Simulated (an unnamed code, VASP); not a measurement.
# SiBPC in two plane-wave programs

Aim: how closely do two programs agree when they are given the same cell, functional and k mesh? The cell is taken from a series of runs on this material, whose earlier steps may have relaxed, scaled, displaced or heated it; both programs get it as it stands.

Program: the unnamed code. Level of theory: plane waves, with VASP 6.6.1 beside it; PBEsol. Results are calculated unless marked as measured.

**1. The starting structure**

The cell holds 12 atoms: 3 B, 3 P, 3 Si and 3 C. Cell: a = 3.143 Å, b = 4.463 Å, c = 9.472 Å, α = 90.0°, β = 90.0°, γ = 90.0°. It derives from BP. The structure's axis is c.

**2. The unnamed code: G0W0 gap, PBEsol**

The unnamed code runs on its PAW soft_1 files.

Quasiparticle shifts depend on high empty states and on the cores, so they are the hardest test of two PAW sets.

The input, input.yaml:

```yaml
crystal:
  lattice:
    - [3.1428477341, 0.0, 0.0]
    - [0.0, 4.46291058, -4.0025e-06]
    - [0.0, -8.494e-06, 9.4718150791]
  atoms:
    - { symbol: B, position: [0.0, -0.036036101, 0.0750007368] }
    - { symbol: P, position: [0.5, 0.2195155889, 0.0919024307] }
    - { symbol: B, position: [0.5, 0.4687442765, 0.2567424291] }
    - { symbol: P, position: [0.0, 0.7230823171, 0.256741677] }
    - { symbol: B, position: [0.0, -0.0360365633, 0.438482964] }
    - { symbol: P, position: [0.5, 0.219513831, 0.4215810337] }
    - { symbol: Si, position: [0.5, 0.5394212677, 0.6017167028] }
    - { symbol: C, position: [0.0, 0.7775747446, 0.5918701205] }
    - { symbol: Si, position: [0.0, 0.031013596, 0.7567420143] }
    - { symbol: C, position: [0.5, 0.2762113356, 0.7567415249] }
    - { symbol: Si, position: [0.5, 0.5394206929, 0.9117669664] }
    - { symbol: C, position: [0.0, 0.777575014, 0.9216135296] }
kpoints:
  mp_grid: { grid: [4, 4, 2] }
hamiltonian:
  xc: pbesol
  pseudopotentials: { kind: paw, paw: { folder: soft_1 }, xc_functional: pbe }
scf:
  occupations: { method: fixed }
gw:
  n_empty_bands: 65
  ecut_chi: 36
  qp_bands: [v4, c4]
  qp_kpoints: band_edges
  screening: { model: contour_deformation }
```

Started as:

```console
> dft run input.yaml --threads 4 --pin off --max-ram 17510MiB --backend cpu --events-out ev --progress --plain --runs-dir out
```

The program printed:

```text
Warning: the atoms were moved onto the symmetric positions of the space group found under crystal.symmetry.tolerance 1.0e-5 (fractional; no operation is sought that the atoms, as they stand in a round, miss by more than twice it, and no atom is moved by as much as it), and the run uses the moved positions. Before a round's move an operation carried an atom to 1.11e-5 Å from where it should land, the largest such dist [...]
Engine: dft, aarch64-unknown-linux-gnu
Pseudopotentials: kind: paw
Pseudopotential: B, paw, valence charge 3, recommended cutoff 420 eV (normal), soft_1/B.paw
Pseudopotential: P, paw, valence charge 5, recommended cutoff 420 eV (normal), soft_1/P.paw
Pseudopotential: Si, paw, valence charge 4, recommended cutoff 420 eV (normal), soft_1/Si.paw
Pseudopotential: C, paw, valence charge 4, recommended cutoff 420 eV (normal), soft_1/C.paw
Functional definition: PBEsol
  exchange = pbesol_x
  correlation = pbesol_c
Crystal: 12 atoms, lattice volume = 132.854 Å³
Basis set: ecut = 420 eV, 2615 PW (Γ)
Bands: 36, of which v1, the nominal top of the filled ones, is band 24 counted from 1 (23 counted from 0)
Symmetry: 4 space group operations
Space group: Pmm2 (ITA 25), of the structure as read, at distance tolerance 5.1e-5 Å
k-points: 18 of 32 (time reversal used)
Non-local potential: B, projectors of the file, l = 0: 2, l = 1: 2, l = 2: 1
Non-local potential: P, projectors of the file, l = 0: 2, l = 1: 2, l = 2: 1
Non-local potential: Si, projectors of the file, l = 0: 2, l = 1: 2, l = 2: 1
Non-local potential: C, projectors of the file, l = 0: 2, l = 1: 2, l = 2: 1
[...]
SCF 1 converged in 8 iterations: F = -5285.606718 eV  dr2 = 1.10e-8
  greatest PAW one-centre occupation: 0.767 electrons in one spin orbital (limit 2), on the P atom at site 5 (counted from 0), in its partial waves of l = 0
NSCF: frozen V_eff on 18 k-points
G₀W₀ screening: q 1/18
[... further progress lines ...]
SCF converged after 8 iterations
Free energy (F): -5285.606718 eV
Harris-Foulkes:  -5285.606718 eV  (|F-HF|=1.82e-9)
Internal energy: -5285.606718 eV  (E = F + TS)
E sigma→0 (E₀):  -5285.606718 eV
Fermi energy:    9.821593 eV
--- Per-component energies (eV) ---
  E_band       = 147.233582
  E_kinetic    = 757.819639
  E_local      = -483.645380  (includes V_loc(G=0)·N_el)
  E_nonlocal   = 256.913453
  E_hartree    = 151.246756
  E_xc         = -631.404137
  E_vxc        = -627.659395  (∫ρ·V_xc dr)
  E_paw        = -3636.035150  (= ΣΔE_a)
  E_vpaw       = -58.688205  (= ΣTr[D̂ρ^β])
  E_aug_tail   = 0.000175  (compensation charges beyond the density's cutoff)
  E_ewald      = -1700.842478
  E_core_change = 0.340405  (= ΣΔE_core)
  E_smearing   = -0.000000  (= −TS)
  E_closure    = -0.000000  (closes the sum)
  Σ components = -5285.606718   (vs F -5285.606718, Δ=0.00e0)
--- Band table (eV; the first three rows and the last of 18) ---
  k-point 0: bands = [... 20 lower, 8.9804, 9.4970, 9.5612, 9.7761, 10.3942, 11.5993, 12.5229, 12.6538, ... 8 higher]
  k-point 1: bands = [... 20 lower, 8.4343, 9.0291, 9.0959, 9.8216, 11.0329, 11.6343, 12.8617, 13.4577, ... 8 higher]
  k-point 2: bands = [... 20 lower, 8.5130, 8.7516, 8.9053, 8.9914, 10.8577, 12.1584, 12.9239, 13.0541, ... 8 higher]
  k-point 17: bands = [... 20 lower, 7.1303, 7.3827, 7.4207, 7.7102, 13.2041, 13.3913, 13.8138, 14.1154, ... 8 higher]
--- G₀W₀: contour deformation, 7 samples at zero and on the imaginary axis and 1 off it, 32 q-points, 65 empty bands' worth ---
  eigenvalues of the whole cell's RPA ε∞ on this k-mesh (on a slab, of 1 + 4πα/V) = 8.6777, 9.1078, 10.3978; static W/v taken at q = 0 is 0.104151
  gw.qp_kpoints: band_edges: 8 of 18 stored k-points solved, in 1 pass; an edge of the gap read off the rows below is read off those points alone
    valence top: of the k-points left out ik 2 came nearest to being solved in a further pass, in band 24 (counted from 1, as in the quasiparticle table): it holds the edge there only if its correction is more favourable than any solved in that band by at least 0.830 eV; those differ by 0.362 eV
    conduction bottom: of the k-points left out ik 2 came nearest to being solved in a further pass, in band 25 (counted from 1, as in the quasiparticle table): it holds the edge there only if its correction is more favourable than any solved in that band by at least 0.586 eV; those differ by 0.283 eV
    ik  band        ε_KS         Σx   Σc(E_QP)       V_xc       Z   E_QP_lin       E_QP  E_QP is
     0    21      8.9804   -17.5964     2.7596   -15.2717  0.7977     9.4139     9.4153  root
     0    22      9.4970   -17.2045     2.3900   -15.3141  0.8036     9.9950     9.9965  root
     0    23      9.5612   -17.1284     2.3711   -15.2857  0.8037    10.0879    10.0897  root
     0    24      9.7761   -17.0110     2.4096   -15.1193  0.8030    10.2922    10.2939  root
     0    25     10.3942    -7.1338    -3.5484   -11.6165  0.8164    11.3345    11.3285  root
     0    26     11.5993    -7.2822    -3.7014   -12.0383  0.8131    12.6627    12.6540  root
     0    27     12.5229    -7.1466    -3.9331   -12.1984  0.8103    13.6526    13.6415  root
     0    28     12.6538    -7.2492    -3.9089   -12.3235  0.8125    13.8313    13.8191  root
     1    21      8.4343   -17.1349     2.4746   -14.9966  0.7973     8.7699     8.7707  root
     1    22      9.0291   -17.6891     2.8084   -15.3471  0.7983     9.4939     9.4955  root
     1    23      9.0959   -16.6756     2.2512   -14.8241  0.8020     9.4946     9.4957  root
     1    24      9.8216   -17.0460     2.3962   -15.1735  0.8032    10.3436    10.3453  root
     1    25     11.0329    -7.2121    -3.7031   -11.9259  0.8143    12.0515    12.0435  root
     1    26     11.6343    -7.2136    -3.7464   -12.0104  0.8135    12.6938    12.6847  root
     1    27     12.8617    -7.4264    -3.8738   -12.4996  0.8039    14.0753    14.0611  root
     1    28     13.4577    -7.5951    -3.9400   -12.7825  0.8037    14.7214    14.7051  root
     3    21      8.6351   -17.4458     2.8019   -15.0203  0.7958     9.0104     9.0114  root
     3    22      8.8748   -17.2658     2.5506   -15.1631  0.7998     9.3213     9.3228  root
     3    23      9.0211   -16.9944     2.5483   -14.8683  0.7984     9.4421     9.4433  root
     3    24      9.0582   -17.1086     2.4387   -15.1307  0.8006     9.5175     9.5190  root
     3    25     11.5803    -7.1749    -3.8184   -12.0490  0.8125    12.6452    12.6359  root
     3    26     11.9633    -7.4551    -3.7475   -12.3084  0.8113    13.0796    13.0691  root
     3    27     13.2778    -7.5317    -4.0009   -12.7837  0.8016    14.5451    14.5288  root
     3    28     13.5749    -8.5349    -4.0192   -13.8224  0.8025    14.8598    14.8432  root
[...]
16    21      7.5601   -17.5918     3.0521   -14.8948  0.7895     7.9140     7.9152  root
    16    22      7.8048   -17.7009     2.9328   -15.1069  0.7929     8.1428     8.1436  root
    16    23      8.1505   -17.4984     2.8847   -15.0021  0.7936     8.5378     8.5390  root
    16    24      8.3152   -17.5248     2.7805   -15.0755  0.7959     8.6455     8.6464  root
    16    25     12.9388    -8.8118    -3.8539   -13.8423  0.8054    14.1281    14.1154  root
    16    26     13.0800    -7.6832    -3.8536   -12.7763  0.8038    14.3354    14.3194  root
    16    27     13.7078    -7.3600    -3.9971   -12.6652  0.7987    15.0358    15.0158  root
    16    28     14.1747    -8.6609    -4.0800   -14.0308  0.8046    15.4817    15.4646  root
```

It took 32 s on 4 threads of Arm Neoverse V1, shared host; peak memory 0.59 GiB.

[end of part 1 of 2]

[Lines on the potential files, build, host, timing and source positions are cut from VASP's logs without a mark.]

[Logs are printed without paths, hosts, clocks, repeated set-up lines and the standing remarks that a program may print on its own settings, such as how far it seeks lower states.]

[Hosts, paths, dates, database ids (printed as entryN), source tags and the programs' standing remarks are cut or masked in the printed files.]

[VASP runs that did not converge can be left out without a line of their own.]
